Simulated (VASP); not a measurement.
Wanted: the native input for a VASP 6.6.1 run.

- Task: single point
- Functional: PBE
- Potentials or basis: VASP PAW PBE potentials, release 64 (Na_pv, Ru_pv)
- Cutoff: 520 eV
- k mesh: 6 × 6 × 2
- Occupations: gaussian, width 0.1 eV
- Spin: no spin polarisation
- Dipole correction: no
- Further INCAR settings: ALGO = Normal; EDIFF = 1e-07; NBANDS = 21

The structure of Na2Ru lies in POSCAR:

```
Na2Ru
1.0
    2.6962790746      0.0000000000      0.0000000000
    0.0000000000      2.7468171863      0.0000000000
    0.0000000000      0.0000000000      8.2202964298
Na Ru
2 1
Direct
    0.0000000000      0.0000000000      0.7903161495
    0.0000000000      0.0000000000      0.2096838505
    0.5000000000      0.5000000000      0.5000000000
```

This cell differs from its parent crystal: atoms taken out.

The input as run:

INCAR

```
SYSTEM = Na2Ru
PREC = Accurate ; ENCUT = 520
EDIFF = 1E-7 ; ISMEAR = 0
SIGMA = 0.1 ; LREAL = .FALSE.
LASPH = .TRUE. ; NELM = 80
ALGO = Normal ; ISIF = 2
LWAVE = .FALSE. ; LCHARG = .FALSE.
GGA = PE ; NBANDS = 21
```

KPOINTS

```
regular mesh
0
G
  6 6 2
  0 0 0
```

Potentials or basis: VASP PAW PBE potentials, release 64 (Na_pv, Ru_pv).

The run is started by

```console
$ cat potpaw_PBE.64/Na_pv/POTCAR potpaw_PBE.64/Ru_pv/POTCAR > POTCAR
$ mpirun -np 1 vasp_std > vasp.out
```

Results of the run:

The pressure is 0.0 GPa. The largest force is 0.018 eV/Å. The band gap on the k mesh is zero (bands 14 and 15 overlap by 2.87 eV).

Caveat: the k points lie up to 0.39 Å⁻¹ apart, too coarse for converged energies and pressures of a metal; the cell differs from its parent crystal (atoms taken out).

It took 14 s on 1 thread of Intel(R) Xeon(R) 6975P-C (Granite Rapids), on a shared host, peak memory 0.18 GiB.
